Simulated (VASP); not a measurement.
Method: RPBE GGA, VASP's PBE PAW potentials (set 64) (plane waves; VASP 6.6.1).

VASP ran on this input.

INCAR:
```
SYSTEM  =  YN
PREC  =  Accurate; ENCUT  =  520; LREAL  =  F
LASPH  =  T; ICHARG  =  11
EDIFF  =  1E-7; NELM  =  100; ALGO  =  Normal
LMAXMIX  =  4
ISMEAR  =  0; SIGMA  =  0.05
GGA  =  RP
LWAVE  =  F; LCHARG  =  F; LORBIT  =  11
```

### KPOINTS
```
k-points along high-symmetry lines
15
Line-mode
Reciprocal
  0.000000   0.000000   0.000000 ! GAMMA
  0.500000   0.000000   0.500000 ! X

  0.500000   0.000000   0.500000 ! X
  0.625000   0.250000   0.625000 ! U

  0.375000   0.375000   0.750000 ! K
  0.000000   0.000000   0.000000 ! GAMMA

  0.000000   0.000000   0.000000 ! GAMMA
  0.500000   0.500000   0.500000 ! L

  0.500000   0.500000   0.500000 ! L
  0.500000   0.250000   0.750000 ! W

  0.500000   0.250000   0.750000 ! W
  0.500000   0.000000   0.500000 ! X
```

File POSCAR:
```
YN
1
    0.0000000000     2.4692787321     2.4692787321
    2.4692787321     0.0000000000     2.4692787321
    2.4692787321     2.4692787321     0.0000000000
Y N
1 1
Direct
  0.0000000000   0.0000000000   0.0000000000
  0.5000000000   0.5000000000   0.5000000000
```

POTCAR, in this order: Y_sv N (PBE.64 set). Program: vasp_std. Read from the step before: CHGCAR.

Output

### OUTCAR
```
 ion  position               nearest neighbor table
   1  0.000  0.000  0.000-   2 2.47   2 2.47   2 2.47   2 2.47   2 2.47   2 2.47
   2  0.500  0.500  0.500-   1 2.47   1 2.47   1 2.47   1 2.47   1 2.47   1 2.47
  LATTYP: Found a face centered cubic cell.
 ALAT       =     4.9385574642
 Subroutine PRICEL returns:
 Original cell was already a primitive cell.
 Subroutine GETGRP returns: Found 48 space group operations
The static configuration has the point symmetry O_h .
The dynamic configuration has the point symmetry O_h .
 Subroutine INISYM returns: Found 48 space group operations
   k-points           NKPTS =     90   k-points in BZ     NKDIM =     90   number of bands    NBANDS=     12
   number of dos      NEDOS =    301   number of ions     NIONS =      2
   total plane-waves  NPLWV =  21952
   dimension x,y,z NGX =    28 NGY =   28 NGZ =   28
   dimension x,y,z NGXF=    56 NGYF=   56 NGZF=   56
   ions per type =               1   1
   PREC   = accura    normal or accurate (medium, high low for compatibility)
   ISTART =      0    job   : 0-new  1-cont  2-samecut
   ICHARG =     11    charge: 1-file 2-atom 10-const
   ISPIN  =      1    spin polarized calculation?
   LNONCOLLINEAR =      F non collinear calculations
   LSORBIT =      F    spin-orbit coupling
   INIWAV =      1    electr: 0-lowe 1-rand  2-diag
   ENCUT  =  520.0 eV  38.22 Ry    6.18 a.u.   6.49  6.49  6.49*2*pi/ulx,y,z
   NELM   =    100;   NELMIN=  2; NELMDL= -5     # of ELM steps
   EDIFF  = 0.1E-06   stopping-criterion for ELM
   LREAL  =      F    real-space projection
   NLSPLINE    = F    spline interpolate recip. space projectors
   LMAXMIX     =    4 max onsite mixed and CHGCAR
   VOSKOWN=      0    Vosko Wilk Nusair interpolation
   EDIFFG = 0.1E-05   stopping-criterion for IOM
   NSW    =      0    number of steps for IOM
   NBLOCK =      1;   KBLOCK =      1    inner block; outer block
   IBRION =     -1    ionic relax: 0-MD 1-quasi-New 2-CG
   NFREE  =      0    steps in history (QN), initial steepest desc. (CG)
   ISIF   =      2    stress and relaxation
   ISYM   =      2    0-nonsym 1-usesym 2-fastsym
   TEIN   =    0.0    initial temperature
   TEBEG  =    0.0;   TEEND  =   0.0 temperature during run
...
```

OSZICAR:
```
       N       E                     dE             d eps       ncg     rms          rms(c)
DAV:   1     0.529758330115E+02    0.52976E+02   -0.87895E+03  2168   0.133E+03
DAV:   2    -0.117119262892E+02   -0.64688E+02   -0.59873E+02  2712   0.246E+02
DAV:   3    -0.150190144501E+02   -0.33071E+01   -0.31862E+01  3024   0.456E+01
DAV:   4    -0.151438000846E+02   -0.12479E+00   -0.12350E+00  2908   0.789E+00
DAV:   5    -0.151457670485E+02   -0.19670E-02   -0.19666E-02  2912   0.893E-01
DAV:   6    -0.151458158302E+02   -0.48782E-04   -0.48781E-04  2924   0.994E-02
DAV:   7    -0.151458167534E+02   -0.92324E-06   -0.92360E-06  2872   0.109E-02
DAV:   8    -0.151458167614E+02   -0.80036E-08   -0.78684E-08  1816   0.106E-03
   1 F= -.15145817E+02 E0= -.15145816E+02  d E =-.835792E-06
```

File OUTCAR:
```
 val. band max:        4.0963499988   @ k =   0.0000   0.0000   0.0000

 cond. band min:       4.3840363434   @ k =   0.5000   0.0000   0.5000



 k-point     1 :       0.0000    0.0000    0.0000
  band No.  band energies     occupation
      1     -36.9233      2.00000
      2     -16.5902      2.00000
      3     -16.5902      2.00000
      4     -16.5902      2.00000
      5      -8.8067      2.00000
      6       4.0963      1.99997
      7       4.0963      1.99997
      8       4.0963      1.99997
      9       7.2277      0.00000
     10       7.2277      0.00000
     11       7.2277      0.00000
     12       8.0265      0.00000

 k-point     2 :       0.0357    0.0000    0.0357
  band No.  band energies     occupation
      1     -36.9216      2.00000
      2     -16.6045      2.00000
      3     -16.5938      2.00000
      4     -16.5938      2.00000
      5      -8.7791      2.00000
      6       3.9178      2.00000
      7       4.0671      2.00000
      8       4.0671      2.00000
      9       7.1680      0.00000
     10       7.3085      0.00000
     11       7.3085      0.00000
     12       8.1217      0.00000

 k-point     3 :       0.0714    0.0000    0.0714
  band No.  band energies     occupation
      1     -36.9166      2.00000
      2     -16.6457      2.00000
      3     -16.6047      2.00000
      4     -16.6047      2.00000
      5      -8.7007      2.00000
      6       3.4804      2.00000
      7       3.9901      2.00000
      8       3.9901      2.00000
      9       6.9998      0.00000
     10       7.5383      0.00000
     11       7.5383      0.00000
     12       8.3040      0.00000

 k-point     4 :       0.1071    0.0000    0.1071
  band No.  band energies     occupation
      1     -36.9085      2.00000
      2     -16.7092      2.00000
      3     -16.6221      2.00000
      4     -16.6221      2.00000
      5      -8.5836      2.00000
      6       2.9486      2.00000
      7       3.8891      2.00000
...
```

The density is held fixed in this step, so its total energy and stress have no physical meaning.

The compound is YN in the rock salt structure. It was relaxed first.
